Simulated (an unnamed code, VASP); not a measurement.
# GaPH2 (GaP wire along [111], 24 atoms a period, H-terminated) in two plane-wave programs

One calculation is typed for both programs; each brings its own data sets. How far apart do they land? Of the first pair: The structure shown is the start of the unnamed-code relaxation below; VASP solves that cell, so the two are compared at the walk's first step.

Method: plane waves, with VASP 6.6.1 beside it; PBE, in the unnamed code.

**1. Set-up**

The cell holds 48 atoms: 12 Ga, 12 P and 24 H. Its edges and angles: a = 15.224 Å, b = 16.386 Å, c = 9.544 Å, α = 90.0°, β = 90.0°, γ = 90.0°. Vacuum lies along a and b. The structure's axis is c.

**2. The unnamed code: relaxation, PBE**

The unnamed code runs on its default PAW (the set named soft_2) files.

The two programs are compared at the cell with which this relaxation starts, whose forces are those of its first step.

Contents of input.yaml:

```yaml
crystal:
  lattice:
    - [15.224, 0.0, 0.0]
    - [0.0, 16.386, 0.0]
    - [0.0, 0.0, 9.5435999497]
  atoms:
    - { symbol: Ga, position: [0.308070454, 0.504321397, 0.0] }
    - { symbol: Ga, position: [0.436031515, 0.710239383, 0.0] }
    - { symbol: P, position: [0.308070454, 0.504321397, 0.25] }
    - { symbol: P, position: [0.436031515, 0.298403411, 0.25] }
    - { symbol: P, position: [0.436031515, 0.710239383, 0.25] }
    - { symbol: P, position: [0.563992575, 0.504321397, 0.25] }
    - { symbol: H, position: [0.223331582, 0.687054658, 0.278148008] }
    - { symbol: H, position: [0.648731448, 0.687054658, 0.278148008] }
    - { symbol: H, position: [0.691953635, 0.34477286, 0.278148008] }
    - { symbol: H, position: [0.776692508, 0.481136672, 0.278148008] }
    - { symbol: H, position: [0.231376411, 0.463182103, 0.299946212] }
    - { symbol: H, position: [0.359337472, 0.257264117, 0.299946212] }
    - { symbol: H, position: [0.436031515, 0.79251797, 0.299946212] }
    - { symbol: H, position: [0.512725558, 0.257264117, 0.299946212] }
    - { symbol: Ga, position: [0.308070454, 0.641600054, 0.333333333] }
    - { symbol: Ga, position: [0.436031515, 0.435682068, 0.333333333] }
    - { symbol: Ga, position: [0.563992575, 0.641600054, 0.333333333] }
    - { symbol: Ga, position: [0.691953635, 0.435682068, 0.333333333] }
    - { symbol: P, position: [0.308070454, 0.641600054, 0.583333333] }
    - { symbol: P, position: [0.436031515, 0.435682068, 0.583333333] }
    - { symbol: P, position: [0.563992575, 0.641600054, 0.583333333] }
    - { symbol: P, position: [0.691953635, 0.435682068, 0.583333333] }
    - { symbol: H, position: [0.223331582, 0.412497343, 0.611481341] }
    - { symbol: H, position: [0.308070454, 0.276133531, 0.611481341] }
    - { symbol: H, position: [0.563992575, 0.276133531, 0.611481341] }
    - { symbol: H, position: [0.776692508, 0.61841533, 0.611481341] }
    - { symbol: H, position: [0.231376411, 0.600460761, 0.633279545] }
    - { symbol: H, position: [0.308070454, 0.723878641, 0.633279545] }
    - { symbol: H, position: [0.563992575, 0.723878641, 0.633279545] }
    - { symbol: H, position: [0.768647678, 0.394542774, 0.633279545] }
    - { symbol: Ga, position: [0.308070454, 0.367042739, 0.666666667] }
    - { symbol: Ga, position: [0.436031515, 0.572960725, 0.666666667] }
    - { symbol: Ga, position: [0.563992575, 0.367042739, 0.666666667] }
    - { symbol: Ga, position: [0.691953635, 0.572960725, 0.666666667] }
    - { symbol: P, position: [0.308070454, 0.367042739, 0.916666667] }
    - { symbol: P, position: [0.436031515, 0.572960725, 0.916666667] }
    - { symbol: P, position: [0.563992575, 0.367042739, 0.916666667] }
    - { symbol: P, position: [0.691953635, 0.572960725, 0.916666667] }
    - { symbol: H, position: [0.223331582, 0.549776001, 0.944814675] }
    - { symbol: H, position: [0.351292642, 0.755693987, 0.944814675] }
    - { symbol: H, position: [0.436031515, 0.207494202, 0.944814675] }
    - { symbol: H, position: [0.520770387, 0.755693987, 0.944814675] }
    - { symbol: H, position: [0.231376411, 0.325903446, 0.966612879] }
    - { symbol: H, position: [0.640686618, 0.325903446, 0.966612879] }
    - { symbol: H, position: [0.691953635, 0.655239313, 0.966612879] }
    - { symbol: H, position: [0.768647678, 0.531821432, 0.966612879] }
    - { symbol: Ga, position: [0.436031515, 0.298403411, 0.0] }
    - { symbol: Ga, position: [0.563992575, 0.504321397, 0.0] }
kpoints:
  mp_grid: { grid: [1, 1, 9] }
scf:
  occupations: { method: fermi_dirac, width: 0.05 }
hamiltonian:
  xc: pbe
relax:
  cell: { fix: [a, b, alpha, beta, gamma] }
  max_steps: 45
  f_tol: 0.03
```

The run is started by

```console
dft run input.yaml --threads 4 --pin off --max-ram 16384MiB --backend cpu --events-out ev --progress --plain --runs-dir out
```

Numbers of over 12 decimals in the logs are rounded to 6 here.

What it wrote:

```text
Engine: dft, aarch64-unknown-linux-gnu
Pseudopotentials: kind: paw
Pseudopotential: Ga, paw, valence charge 13, recommended cutoff 420 eV (normal), Ga.paw
Pseudopotential: P, paw, valence charge 5, recommended cutoff 420 eV (normal), P.paw
Pseudopotential: H, paw, valence charge 1, recommended cutoff 420 eV (normal), H.paw
Functional definition: PBE
  parameter kappa = 0.804
  parameter beta = 0.066725
  exchange = pbe_x(kappa = kappa, mu = beta*pi^2/3)
  correlation = pbe_c(beta = beta)
Crystal: 48 atoms, lattice volume = 2380.751 Å³
Basis set: ecut = 420 eV, 46475 PW (Γ), exchange–correlation on 216×240×128 points (8 copies of the dense FFT grid, shifted against one another)
Bands: 168, of which v1, the nominal top of the filled ones, is band 120 counted from 1 (119 counted from 0)
Symmetry: 1 space group operations
Space group: P1 (ITA 1), of the structure as read, at distance tolerance 1.3e-4 Å
k-points: 5 of 9 (time reversal used)
Non-local potential: Ga, projectors of the file, l = 0: 2, l = 1: 2, l = 2: 3, l = 3: 1
Non-local potential: P, projectors of the file, l = 0: 2, l = 1: 2, l = 2: 2
Non-local potential: H, projectors of the file, l = 0: 2, l = 1: 1
PAW form: soft (Blöchl's): semilocal exchange-correlation on the pseudo side does not see the compensation charge
PAW one-centre angular grid: Ga, 590 points (default); XC on 64 Gauss nodes
PAW one-centre angular grid: P, 110 points (default); XC on 64 Gauss nodes
PAW one-centre angular grid: H, 110 points (default); XC on 64 Gauss nodes
Initial density: superposition of atomic densities (neutral atoms: chi_scale 0, normalization atom), corrected by the library's trained network
Initial wavefunctions: pseudopotential atomic-orbital guess
Functional: x = pbe(κ = 0.804, μ = 0.219515), c = pbe(β = 0.066725)
SCF iter   1: F=—  HF=-54848.940779 eV  |F-HF|=—  |Δ(HF+E_count)|=         —  Δρ=1.84e-3  dr2=2.12e-1  ethr=1.77e-3  ⟨swp⟩=9.0  Hψ=4640  notcnv=0  defer=71
preconditioner: auto → Resta (q_TF=auto, 1.861 Å⁻¹)  ε∞=1.7  [insulator: Δε(μ)=3.379 eV  Ē_g=13.863 eV  σ=0.050 eV  W_gap=1.00  n_scr=264 (ndim 8)  ℏωp=11.8 eV  f_vac=0.650  D(μ)=0.00/eV (n_scr^D=0)  ε∞_Penn≈1.7  vacuum switching on, ρ_ref=1.4e-2 e/Å³]
SCF iter   2: F=—  HF=-54848.896297 eV  |F-HF|=—  |Δ(HF+E_count)|=   4.45e-2  Δρ=7.41e-4  dr2=2.12e-2  ethr=8.85e-5  ⟨swp⟩=4.0  Hψ=1682  notcnv=0  defer=207
SCF iter   3: F=—  HF=-54848.900908 eV  |F-HF|=—  |Δ(HF+E_count)|=   4.61e-3  Δρ=3.29e-4  dr2=3.31e-3  ethr=8.84e-6  ⟨swp⟩=2.0  Hψ=1239  notcnv=0  defer=207
SCF iter   4: F=—  HF=-54848.904525 eV  |F-HF|=—  |Δ(HF+E_count)|=   3.62e-3  Δρ=1.54e-4  dr2=8.60e-4  ethr=1.38e-6  ⟨swp⟩=2.0  Hψ=1008  notcnv=0  defer=207
SCF iter   5: F=—  HF=-54848.905892 eV  |F-HF|=—  |Δ(HF+E_count)|=   1.37e-3  Δρ=4.92e-5  dr2=9.13e-5  ethr=3.58e-7  ⟨swp⟩=2.0  Hψ=1008  notcnv=0  defer=207
SCF iter   6: F=—  HF=-54848.906242 eV  |F-HF|=—  |Δ(HF+E_count)|=   3.50e-4  Δρ=1.73e-5  dr2=6.34e-6  ethr=3.80e-8  ⟨swp⟩=2.0  Hψ=1440  notcnv=0  defer=207
SCF iter   7: F=—  HF=-54848.906248 eV  |F-HF|=—  |Δ(HF+E_count)|=   5.90e-6  Δρ=4.84e-6  dr2=1.11e-6  ethr=2.64e-9  ⟨swp⟩=2.0  Hψ=1233  notcnv=0  defer=207
SCF iter   8: F=-54848.906249 eV  HF=-54848.906249 eV  |F-HF|=6.59e-8  |Δ(HF+E_count)|=   6.93e-7  Δρ=1.40e-6  dr2=7.02e-8  ethr=4.17e-11  ⟨swp⟩=4.0  Hψ=3326  notcnv=0
SCF 1 converged in 8 iterations: F = -54848.906249 eV  dr2 = 7.02e-8
  greatest PAW one-centre occupation: 0.994 electrons in one spin orbital (limit 2), on the Ga atom at site 14 (counted from 0), in its partial waves of l = 2
relax step   1: F+E_penalty+E_count = -54848.90624869 eV  Δ(F+E_penalty+E_count) = +0.000e0 eV  max|allowed force component| = 7.866e-1 eV/Å  Δτ_max = 0.0000 Å  P = -0.178 GPa  Ω = 2380.751 Å³  fix = [a, b, alpha, beta, gamma]  reactions: a -0.309, b -0.306 GPa; alpha +0.000, beta -0.000, gamma -0.000 GPa/rad  (8 SCF iters, dr2 threshold 1.00e-7 eV, accepted)
Crystal: 48 atoms, lattice volume = 2380.105 Å³
Basis set: ecut = 420 eV, 46455 PW (Γ), exchange–correlation on 216×240×128 points (8 copies of the dense FFT grid, shifted against one another)
Initial density: handed on by an earlier stage of this run
Initial wavefunctions: those handed on with the density
iter 1 solved again at ethr=6.12e-4 eV; its pass at ethr=3.10e-3 eV (dr2=1.47e0 eV) is discarded
SCF iter   1: F=—  HF=-54850.054498 eV  |F-HF|=—  |Δ(HF+E_count)|=         —  Δρ=9.61e-3  dr2=1.50e0  ethr=6.12e-4  ⟨swp⟩=6.4  Hψ=4433  notcnv=0
preconditioner: auto → Resta (q_TF=auto, 1.861 Å⁻¹)  ε∞=1.7  [insulator: Δε(μ)=3.230 eV  Ē_g=13.878 eV  σ=0.050 eV  W_gap=1.00  n_scr=264 (ndim 8)  ℏωp=11.8 eV  f_vac=0.651  D(μ)=0.00/eV (n_scr^D=0)  ε∞_Penn≈1.7  vacuum switching on, ρ_ref=1.4e-2 e/Å³]
[...]
basis re-selected at this cell: Δ(F+E_penalty+E_count) = +2.170e-4 eV, ΔP = +0.000 GPa vs the last step (what re-selecting the basis moved, of the pressure what is left beyond the Pulay correction that the steps carried, after the strain that the cell walked since its last selection, with what the two solves' SCF thresholds leave and, on support functions, any second-order correction that the steps lacked; it is no m [...]
SCF converged after 5 iterations
Free energy (F): -54849.938617 eV
Harris-Foulkes:  -54849.938617 eV  (|F-HF|=1.02e-10)
Internal energy: -54849.938617 eV  (E = F + TS)
E sigma→0 (E₀):  -54849.938617 eV
Fermi energy:    -1.385746 eV
--- Per-component energies (eV) ---
  E_band       = -2859.350911
  E_kinetic    = 2539.976899
  E_local      = -90351.060378  (includes V_loc(G=0)·N_el)
  E_nonlocal   = 5536.680330
  E_hartree    = 43068.710666
  E_xc         = -1772.114429
  E_vxc        = -1688.034383  (∫ρ·V_xc dr)
  E_paw        = -30707.590981  (= ΣΔE_a)
  E_vpaw       = -5034.305673  (= ΣTr[D̂ρ^β])
  E_aug_tail   = -0.029935  (compensation charges beyond the density's cutoff)
  E_ewald      = 16835.489211
  E_smearing   = -0.000000  (= −TS)
  E_closure    = -0.000000  (closes the sum)
  Σ components = -54849.938617   (vs F -54849.938617, Δ=0.00e0)
--- Forces (eV/Å), atoms counted from 1 ---
  atom   1  Ga    -0.00478276    -0.00670888    -0.00615423
  atom   2  Ga     0.00182360     0.01118578     0.00282131
  atom   3  P      0.00307986    -0.00037426     0.00198194
  atom   4  P      0.00960819     0.00003039    -0.00319077
  atom   5  P      0.00008621    -0.00206527    -0.00000899
  atom   6  P      0.00542841     0.00801582    -0.00078508
  atom   7  H     -0.00440458    -0.00052482     0.00342113
  atom   8  H     -0.00386432    -0.00122618     0.00312921
  atom   9  H     -0.00353576     0.00637672     0.00312476
  atom  10  H     -0.00325115    -0.00679898    -0.00246201
  atom  11  H     -0.00263969    -0.00010740    -0.00061477
  atom  12  H      0.00102433     0.00063933    -0.00051351
  atom  13  H      0.00100608    -0.00345541    -0.00151887
  atom  14  H     -0.00762303     0.00227268     0.00177077
  atom  15  Ga     0.00668637     0.00449571     0.00435957
  atom  16  Ga    -0.00029144    -0.01091664    -0.00538078
  atom  17  Ga    -0.00327527     0.00750609    -0.00616517
  atom  18  Ga     0.00870515    -0.00720797     0.00285217
  atom  19  P     -0.00496897    -0.00837223    -0.00332741
  atom  20  P      0.00404484    -0.00857075    -0.00079199
  atom  21  P     -0.00188478    -0.00237065     0.00182309
  atom  22  P     -0.00183705     0.00097889    -0.00007156
  atom  23  H      0.00706108    -0.00005112     0.00304736
  atom  24  H     -0.00410777     0.00601715    -0.00235216
[...]
atom  41  H      0.00263765    -0.00349763     0.00339935
  atom  42  H     -0.00372061    -0.00625543     0.00304488
  atom  43  H      0.00253033     0.00261215    -0.00153719
  atom  44  H      0.00140477    -0.00208695    -0.00056878
  atom  45  H      0.00175014    -0.00778203     0.00173309
  atom  46  H     -0.00107305     0.00055241    -0.00053539
  atom  47  Ga    -0.00707504     0.00335178     0.00464544
  atom  48  Ga     0.00973018     0.00517481    -0.00530252
  max |Σ_I F_I| component: 1.45e-6 eV/Å
--- Stress (GPa, compression-positive) ---
       -0.004143      -0.000025       0.000041
       -0.000025      -0.001973      -0.000502
        0.000041      -0.000502      -0.008133
  P = ⅓ Tr σ = -0.0047 GPa (-0.047 kbar)
--- Relaxed structure (6 steps of the walk, 6 accepted, 1 SCFs on fresh bases) ---
  F+E_penalty+E_count = -54849.93861708 eV   max|allowed force component| = 1.119e-2 eV/Å   (the final SCF, on the basis selected at the relaxed cell)
  cell:  # Å, volume = 2379.7178 Å³
    - [15.224, 0, 0]
    - [0, 16.386, 0]
    - [0, 0, 9.539459]
  atoms:
    - { symbol: Ga, position: [0.302649, 0.505382, -0.00391001] }
    - { symbol: Ga, position: [0.436556, 0.717557, -0.00880783] }
    - { symbol: P, position: [0.314288, 0.508727, 0.247794] }
    - { symbol: P, position: [0.436975, 0.308007, 0.243961] }
    - { symbol: P, position: [0.434868, 0.704333, 0.244036] }
    - { symbol: P, position: [0.567645, 0.506069, 0.257867] }
    - { symbol: H, position: [0.215028, 0.690698, 0.284231] }
    - { symbol: H, position: [0.650700, 0.694078, 0.280130] }
    - { symbol: H, position: [0.684448, 0.340077, 0.280591] }
    - { symbol: H, position: [0.780123, 0.482053, 0.274768] }
    - { symbol: H, position: [0.239826, 0.467438, 0.303777] }
    - { symbol: H, position: [0.366530, 0.263707, 0.305281] }
    - { symbol: H, position: [0.434144, 0.785541, 0.297460] }
    - { symbol: H, position: [0.508064, 0.262888, 0.301335] }
    - { symbol: Ga, position: [0.301933, 0.646542, 0.325509] }
    - { symbol: Ga, position: [0.439878, 0.442857, 0.345011] }
    - { symbol: Ga, position: [0.567720, 0.645444, 0.329416] }
    - { symbol: Ga, position: [0.698449, 0.431569, 0.324546] }
    - { symbol: P, position: [0.316509, 0.636113, 0.577274] }
    - { symbol: P, position: [0.435801, 0.431882, 0.591197] }
    - { symbol: P, position: [0.564921, 0.634383, 0.581126] }
    - { symbol: P, position: [0.687027, 0.439597, 0.577382] }
    - { symbol: H, position: [0.222654, 0.420630, 0.613919] }
    - { symbol: H, position: [0.307401, 0.272786, 0.608224] }
    - { symbol: H, position: [0.569553, 0.271069, 0.613413] }
    - { symbol: H, position: [0.784170, 0.623329, 0.617584] }
    - { symbol: H, position: [0.238863, 0.601527, 0.634583] }
    - { symbol: H, position: [0.310499, 0.714941, 0.638612] }
    - { symbol: H, position: [0.563665, 0.714943, 0.637093] }
    - { symbol: H, position: [0.763088, 0.399579, 0.630807] }
    - { symbol: Ga, position: [0.301042, 0.363758, 0.657905] }
    - { symbol: Ga, position: [0.440700, 0.566301, 0.678354] }
    - { symbol: Ga, position: [0.565690, 0.362157, 0.662726] }
    - { symbol: Ga, position: [0.699561, 0.575466, 0.658864] }
    - { symbol: P, position: [0.314209, 0.369015, 0.910750] }
    - { symbol: P, position: [0.432565, 0.575032, 0.924541] }
    - { symbol: P, position: [0.556815, 0.369900, 0.914439] }
    - { symbol: P, position: [0.682575, 0.568945, 0.910625] }
    - { symbol: H, position: [0.215780, 0.547727, 0.946691] }
    - { symbol: H, position: [0.348591, 0.757915, 0.941511] }
    - { symbol: H, position: [0.436927, 0.198995, 0.951034] }
    - { symbol: H, position: [0.528820, 0.752004, 0.947149] }
    - { symbol: H, position: [0.238906, 0.327783, 0.964195] }
    - { symbol: H, position: [0.632545, 0.330626, 0.970368] }
    - { symbol: H, position: [0.689097, 0.648721, 0.967917] }
    - { symbol: H, position: [0.759083, 0.534418, 0.971972] }
    - { symbol: Ga, position: [0.434599, 0.291023, -0.00779134] }
    - { symbol: Ga, position: [0.555414, 0.503896, 0.011676] }
```

The job ended after 6.5 min (4 threads of Arm Neoverse V1, shared host; peak memory 6.8 GiB).

[end of part 1 of 2]

[Lines on the potential files, build, host, timing and source positions are cut from VASP's logs without a mark.]

[Logs are printed without paths, hosts, clocks, repeated set-up lines and the standing remarks that a program may print on its own settings, such as how far it seeks lower states.]

[Hosts, paths, dates, database ids (printed as entryN), source tags and the programs' standing remarks are cut or masked in the printed files.]

[VASP runs that did not converge can be left out without a line of their own.]
